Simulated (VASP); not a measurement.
# SrCd (Fm-3m) in VASP: notebook

Runs on SrCd. Level: r2SCAN. Tasks: single point.

Everything below comes from runs of VASP 6.6.1. Logs are shortened: lines on timing, memory, paths and dates and some standing lists are left out, and cuts for length are marked.

### Step 1. The cell of the first run

Symmetry: Fm-3m, No. 225, cubic system. Conventional cell: a = 5.412 Å, b = 5.412 Å, c = 5.412 Å, α = 90.00°, β = 90.00°, γ = 90.00°. Within 3.6 Å of Sr (site symmetry m-3m) lie 6 Cd at 2.71 Å. Within 3.6 Å of Cd (site symmetry m-3m) lie 6 Sr at 2.71 Å.

### Step 2. Single point, r2SCAN

File POSCAR:

```
SrCd
1.0
    0.0000000000      2.7061022779      2.7061022779
    2.7061022779      0.0000000000      2.7061022779
    2.7061022779      2.7061022779      0.0000000000
Sr Cd
1 1
Direct
    0.0000000000      0.0000000000      0.0000000000
    0.5000000000      0.5000000000      0.5000000000
```

File INCAR.step1:

```
PREC = Accurate
ENCUT = 550
ISMEAR = -1
SIGMA = 0.05
LREAL = F
LASPH = T
NELM = 120
NBANDS = 18
GGA = PE
ALGO = Normal
EDIFF = 1E-5
LWAVE = T
LCHARG = F
GGA_COMPAT = F
```

File INCAR.step2:

```
PREC = Accurate
ENCUT = 550
EDIFF = 1E-6
ISMEAR = -1
SIGMA = 0.05
LREAL = F
LASPH = T
NELM = 120
ALGO = Normal
ISIF = 2
LWAVE = F
LCHARG = F
METAGGA = R2SCAN
LMIXTAU = T
NBANDS = 18
ISTART = 1
GGA_COMPAT = F
```

File KPOINTS:

```
Automatic mesh
0
Gamma
  7 7 7
```

Potentials or basis: VASP PAW PBE potentials, release 64 (Sr_sv, Cd).

Command:

```
$ cat potpaw_PBE.64/Sr_sv/POTCAR potpaw_PBE.64/Cd/POTCAR > POTCAR
$ cp INCAR.step1 INCAR
$ mpirun -np 1 vasp_std > vasp.out
$ cp INCAR.step2 INCAR
$ mpirun -np 1 vasp_std > vasp.out
```

OUTCAR:

```text
PREC = Accurate
   ENCUT = 550
   EDIFF = 1E-6
   ISMEAR = -1
   LREAL = F
   LASPH = T
   NELM = 120
   ISIF = 2
   METAGGA = R2SCAN
   ISTART = 1

 ion  position               nearest neighbor table
   1  0.000  0.000  0.000-   2 2.71   2 2.71   2 2.71   2 2.71   2 2.71   2 2.71
   2  0.500  0.500  0.500-   1 2.71   1 2.71   1 2.71   1 2.71   1 2.71   1 2.71

  LATTYP: Found a face centered cubic cell.
 ALAT       =     5.4122045558

  Lattice vectors:

 A1 = (   0.0000000000,   2.7061022779,   2.7061022779)
 A2 = (   2.7061022779,   0.0000000000,   2.7061022779)
 A3 = (   2.7061022779,   2.7061022779,   0.0000000000)

Analysis of symmetry for initial positions (statically):
=====================================================================
 Subroutine PRICEL returns:
 Original cell was already a primitive cell.

 Routine SETGRP: Setting up the symmetry group for a
 face centered cubic supercell.

 Subroutine GETGRP returns: Found 48 space group operations
 (whereof 48 operations were pure point group operations)
 out of a pool of 48 trial point group operations.

The static configuration has the point symmetry O_h .

Analysis of symmetry for dynamics (positions and initial velocities):
=====================================================================
 Subroutine PRICEL returns:
 Original cell was already a primitive cell.

 Routine SETGRP: Setting up the symmetry group for a
 face centered cubic supercell.

 Subroutine GETGRP returns: Found 48 space group operations
 (whereof 48 operations were pure point group operations)
 out of a pool of 48 trial point group operations.

The dynamic configuration has the point symmetry O_h .

 Subroutine INISYM returns: Found 48 space group operations
 (whereof 48 operations are pure point group operations),
 and found     1 'primitive' translations

----------------------------------------------------------------------------------------

                                     Primitive cell

  volume of cell :      39.6335

  direct lattice vectors                    reciprocal lattice vectors
     0.000000000  2.706102278  2.706102278    -0.184767591  0.184767591  0.184767591
     2.706102278  0.000000000  2.706102278     0.184767591 -0.184767591  0.184767591
     2.706102278  2.706102278  0.000000000     0.184767591  0.184767591 -0.184767591

  length of vectors
     3.827006543  3.827006543  3.827006543     0.320026856  0.320026856  0.320026856

  position of ions in fractional coordinates (direct lattice)
     0.000000000  0.000000000  0.000000000
     0.500000000  0.500000000  0.500000000

  ion indices of the primitive-cell ions
   primitive index   ion index
                 1           1
                 2           2

----------------------------------------------------------------------------------------

 KPOINTS: Automatic mesh

Automatic generation of k-mesh.
 Grid dimensions read from file:
 generate k-points for:    7    7    7

 Generating k-lattice:

  Cartesian coordinates                     Fractional coordinates (reciprocal lattice)
    -0.026395370  0.026395370  0.026395370     0.142857143  0.000000000  0.000000000
     0.026395370 -0.026395370  0.026395370     0.000000000  0.142857143  0.000000000
     0.026395370  0.026395370 -0.026395370     0.000000000  0.000000000  0.142857143

  Length of vectors
     0.045718122  0.045718122  0.045718122

  Shift w.r.t. Gamma in fractional coordinates (k-lattice)
     0.000000000  0.000000000  0.000000000

 Subroutine IBZKPT returns following result:
 ===========================================

 Found     20 irreducible k-points:

 Following reciprocal coordinates:
            Coordinates               Weight
  0.000000  0.000000  0.000000      1.000000
  0.142857  0.000000  0.000000      8.000000
  0.285714  0.000000  0.000000      8.000000
  0.428571  0.000000  0.000000      8.000000
  0.142857  0.142857  0.000000      6.000000
  0.285714  0.142857  0.000000     24.000000
[... 12 lines left out ...]
 -0.428571  0.428571  0.142857     24.000000
 -0.285714  0.428571  0.142857     24.000000
   k-points           NKPTS =     20   k-points in BZ     NKDIM =     20   number of bands    NBANDS=     18
   number of dos      NEDOS =    301   number of ions     NIONS =      2
   total plane-waves  NPLWV =  27000
   dimension x,y,z NGX =    30 NGY =   30 NGZ =   30
   dimension x,y,z NGXF=    60 NGYF=   60 NGZF=   60
   ions per type =               1   1
   NGX,Y,Z   is equivalent  to a cutoff of  13.03, 13.03, 13.03 a.u.
   NGXF,Y,Z  is equivalent  to a cutoff of  26.06, 26.06, 26.06 a.u.
 SYSTEM =  unknown system
   PREC   = accura    normal or accurate (medium, high low for compatibility)
   ISTART =      1    job   : 0-new  1-cont  2-samecut
   ICHARG =      0    charge: 1-file 2-atom 10-const
   ISPIN  =      1    spin polarized calculation?
   LNONCOLLINEAR =      F non collinear calculations
   LSORBIT =      F    spin-orbit coupling
   LASPH  =      T    aspherical Exc in radial PAW
   ENCUT  =  550.0 eV  40.42 Ry    6.36 a.u.   7.32  7.32  7.32*2*pi/ulx,y,z
   NELM   =    120;   NELMIN=  2; NELMDL=  0     # of ELM steps
   EDIFF  = 0.1E-05   stopping-criterion for ELM
   LREAL  =      F    real-space projection
[... 7 lines left out ...]
   TEBEG  =    0.0;   TEEND  =   0.0 temperature during run
   PSTRESS=    0.0 pullay stress
   NELECT =      22.0000    total number of electrons
   NUPDOWN=      -1.0000    fix difference up-down
   EMIN   =  10.00;   EMAX   =-10.00  energy-range for DOS
   EFERMI =   0.00;   METHOD = LEGACY
   ISMEAR =    -1;   SIGMA  =   0.05  broadening in eV -4-tet -1-fermi 0-gaus
   EFERMI_NEDOS =   21; number of points for ismear=-14 and -15
   IALGO  =     38    algorithm
   IMIX   =      4    mixing-type and parameters
     AMIX     =   0.40;   BMIX     =  1.00
     AMIX_MAG =   1.60;   BMIX_MAG =  1.00
  volume/ion in A,a.u.               =      19.82       133.73
  Fermi-wavevector in a.u.,A,eV,Ry     =   1.345431  2.542496 24.629066  1.810185
  Thomas-Fermi vector in A             =   2.473345
   LORBIT       =      0    0 simple, 1 ext, 2 COOP (PROOUT), +10 PAW based schemes
   METAGGA = R2SCAN    functional components
   LHFCALC =     F    Hartree Fock is set to
   AEXX    =    0.0000 exact exchange contribution
   IVDW    =     0    specifies the selected vdW correction
   LEPSILON=     F    determine dielectric tensor
   LRPA    =     F    only Hartree local field effects (RPA)
 non-spin polarized calculation
  energy-cutoff  :      550.00
  volume of cell :       39.63
 maximum number of plane-waves:      1211
 NGX is ok and might be reduce to    30
   NGX = 15   NGY = 15   NGZ = 15

 number of electron      21.9999997 magnetization

 Free energy of the ion-electron system (eV)
  ---------------------------------------------------
  ext. energy  EPLUGINS =         0.00000000
  ---------------------------------------------------
  free energy    TOTEN  =       -31.46785706 eV

  energy without entropy =      -31.45432439  energy(sigma->0) =      -31.46109073

 E-fermi :   5.4151     XC(G=0): -12.1121

 val. band max:        5.3437173456   @ k =   0.2857   0.0000   0.0000
 cond. band min:       5.4157865753   @ k =  -0.4286   0.2857   0.0000
 fundamental gap:      0.0720692298
 Fermi energy:         5.4151386418

 k-point     1 :       0.0000    0.0000    0.0000
  band No.  band energies     occupation
      1     -31.1982      2.00000
      2     -12.5738      2.00000
      3     -12.5738      2.00000
      4     -12.5738      2.00000
      5      -5.7341      2.00000
      6      -5.7341      2.00000
[... 10 lines left out ...]
     17      12.7522      0.00000
     18      12.7522      0.00000

 k-point     2 :       0.1429    0.0000    0.0000
  band No.  band energies     occupation
      1     -31.1803      2.00000
      2     -12.7788      2.00000
      3     -12.6407      2.00000
      4     -12.6407      2.00000
      5      -5.5915      2.00000
      6      -5.5915      2.00000
[... 10 lines left out ...]
     17      13.9950      0.00000
     18      15.0423      0.00000

 k-point     3 :       0.2857    0.0000    0.0000
  band No.  band energies     occupation
      1     -31.1396      2.00000
      2     -13.2005      2.00000
      3     -12.7838      2.00000
      4     -12.7838      2.00000
      5      -5.4388      2.00000
      6      -5.4017      2.00000
[... 10 lines left out ...]
     17      16.1599      0.00000
     18      18.1964      0.00000

 k-point     4 :       0.4286    0.0000    0.0000
  band No.  band energies     occupation
      1     -31.1066      2.00000
      2     -13.5080      2.00000
      3     -12.8923      2.00000
      4     -12.8923      2.00000
      5      -5.3442      2.00000
      6      -5.3006      2.00000
[... 10 lines left out ...]
     17      13.9692      0.00000
     18      17.5402      0.00000

 k-point     5 :       0.1429    0.1429    0.0000
  band No.  band energies     occupation
      1     -31.1750      2.00000
      2     -12.8598      2.00000
      3     -12.6356      2.00000
      4     -12.6356      2.00000
      5      -5.7036      2.00000
      6      -5.6280      2.00000
[... 10 lines left out ...]
     17      13.7848      0.00000
     18      14.0837      0.00000

 k-point     6 :       0.2857    0.1429    0.0000
  band No.  band energies     occupation
      1     -31.1436      2.00000
      2     -13.1363      2.00000
      3     -12.7642      2.00000
      4     -12.7353      2.00000
      5      -5.6099      2.00000
      6      -5.5436      2.00000
[... 223 lines left out ...]
 k-point    17 :       0.4286    0.2857    0.1429
  band No.  band energies     occupation
      1     -31.1169      2.00000
      2     -13.2853      2.00000
      3     -12.8579      2.00000
      4     -12.8463      2.00000
      5      -5.5923      2.00000
      6      -5.4843      2.00000
[... 10 lines left out ...]
     17      14.5509      0.00000
     18      16.2072      0.00000

 k-point    18 :      -0.4286    0.2857    0.1429
  band No.  band energies     occupation
      1     -31.0954      2.00000
      2     -13.3415      2.00000
      3     -13.0045      2.00000
      4     -12.9285      2.00000
      5      -5.4621      2.00000
      6      -5.3505      2.00000
[... 10 lines left out ...]
     17      15.4415      0.00000
     18      16.0452      0.00000

 k-point    19 :      -0.4286    0.4286    0.1429
  band No.  band energies     occupation
      1     -31.0916      2.00000
      2     -13.2756      2.00000
      3     -12.9563      2.00000
      4     -12.9443      2.00000
      5      -5.6631      2.00000
      6      -5.4714      2.00000
[... 10 lines left out ...]
     17      13.7387      0.00000
     18      16.3849      0.00000

 k-point    20 :      -0.2857    0.4286    0.1429
  band No.  band energies     occupation
      1     -31.0874      2.00000
      2     -13.1633      2.00000
      3     -13.1463      2.00000
      4     -12.9734      2.00000
      5      -5.4924      2.00000
      6      -5.4347      2.00000
[... 10 lines left out ...]
     17      14.4570      0.00000
     18      16.4762      0.00000

------------------------ aborting loop because EDIFF is reached ----------------------------------------

  FORCE on cell =-STRESS in cart. coord.  units (eV):
  Direction    XX          YY          ZZ          XY          YZ          ZX
  --------------------------------------------------------------------------------------
  -------------------------------------------------------------------------------------
  Total       15.1830247     15.1830247     15.1830247      0.0000000     -0.0000000      0.0000000
  in kB      613.7708596    613.7708596    613.7708596      0.0000000     -0.0000000      0.0000000
  external PRESSURE =     613.7708596 kB  Pullay stress =       0.0000000 kB

 VOLUME and BASIS-vectors are now :
 -----------------------------------------------------------------------------
  energy-cutoff  :      550.00
  volume of cell :       39.63
      direct lattice vectors                 reciprocal lattice vectors
     0.000000000  2.706102278  2.706102278    -0.184767591  0.184767591  0.184767591
     2.706102278  0.000000000  2.706102278     0.184767591 -0.184767591  0.184767591
     2.706102278  2.706102278  0.000000000     0.184767591  0.184767591 -0.184767591

 POSITION                                       TOTAL-FORCE (eV/Angst)
 -----------------------------------------------------------------------------------
      0.00000      0.00000      0.00000        -0.000000      0.000000     -0.000000
      2.70610      2.70610      2.70610         0.000000     -0.000000      0.000000
 -----------------------------------------------------------------------------------
    total drift:                                0.000000      0.000000      0.000000

  FREE ENERGIE OF THE ION-ELECTRON SYSTEM (eV)
  ---------------------------------------------------
  free  energy   TOTEN  =       -31.4678570587 eV

  energy  without entropy=      -31.4543243917  energy(sigma->0) =      -31.46109073
```

Run time: 44 s. Hardware: 1 thread of Intel Xeon Platinum 8488C (Sapphire Rapids), shared host; peak memory 0.18 GiB.

Results:

| Item | Value |
| --- | --- |
| Free energy | -31.4679 eV |
| Pressure | 61.4 GPa |
| Band gap on the k mesh | zero (bands 11 and 12 overlap by 3.58 eV) |

Levels at points of the mesh, in eV from the Fermi level:
| k point | band 7 | band 8 | band 9 | band 10 | band 11 | band 12 | band 13 | band 14 | band 15 | band 16 |
| --- | --- | --- | --- | --- | --- | --- | --- | --- | --- | --- |
| (0.00, 0.00, 0.00) | -10.99 | -10.99 | -10.99 | -7.61 | 3.35 | 3.35 | 3.35 | 5.79 | 5.79 | 6.88 |

Caveat: the cell stands under pressure; the PAW data sets were made with another functional, which shifts forces and pressure a little.

### Step 3. Single point, r2SCAN

This run uses another cell than the first one, of 22.12 Å³/atom.

File POSCAR:

```
SrCd
1.0
    0.0000000000      2.8070843698      2.8070843698
    2.8070843698      0.0000000000      2.8070843698
    2.8070843698      2.8070843698      0.0000000000
Sr Cd
1 1
Direct
    0.0000000000      0.0000000000      0.0000000000
    0.5000000000      0.5000000000      0.5000000000
```

File INCAR.step1:

```
SYSTEM = SrCd
PREC = Accurate ; ENCUT = 550
ISMEAR = -1 ; SIGMA = 0.05
LREAL = .FALSE. ; LASPH = .TRUE.
NELM = 120 ; NBANDS = 18
GGA = PE ; ALGO = Normal
EDIFF = 1E-5 ; LWAVE = .TRUE.
LCHARG = .FALSE. ; GGA_COMPAT = .FALSE.
```

File INCAR.step2:

```
SYSTEM = SrCd
PREC = Accurate ; ENCUT = 550
EDIFF = 1E-6 ; ISMEAR = -1
SIGMA = 0.05 ; LREAL = .FALSE.
LASPH = .TRUE. ; NELM = 120
ALGO = Normal ; ISIF = 2
LWAVE = .FALSE. ; LCHARG = .FALSE.
METAGGA = R2SCAN ; LMIXTAU = .TRUE.
NBANDS = 18 ; ISTART = 1
GGA_COMPAT = .FALSE.
```

File KPOINTS:

```
regular mesh
0
G
  7 7 7
  0 0 0
```

Potentials or basis: VASP PAW PBE potentials, release 64 (Sr_sv, Cd).

Command:

```
$ cat potpaw_PBE.64/Sr_sv/POTCAR potpaw_PBE.64/Cd/POTCAR > POTCAR
$ cp INCAR.step1 INCAR
$ mpirun -np 1 vasp_std > vasp.out
$ cp INCAR.step2 INCAR
$ mpirun -np 1 vasp_std > vasp.out
```

Wall time 44 s (1 thread of Intel Xeon Platinum 8488C (Sapphire Rapids), shared host); peak memory 0.18 GiB.

It converged, with:

| Quantity | Value |
| --- | --- |
| Free energy | -32.9150 eV |
| Pressure | 40.7 GPa |
| Band gap on the k mesh | zero (bands 11 and 12 overlap by 3.59 eV) |

Levels at points of the mesh, in eV from the Fermi level:
```
           k point  band 7  band 8  band 9  band 10  band 11  band 12  band 13  band 14  band 15  band 16
(0.00, 0.00, 0.00)  -10.51  -10.51  -10.51    -7.28     3.31     3.31     3.31     5.44     5.44     6.68
```

Caveat: the cell stands under pressure; the PAW data sets were made with another functional, which shifts forces and pressure a little.

The gap in the log of VASP goes by the Fermi energy; the results here count the filled bands.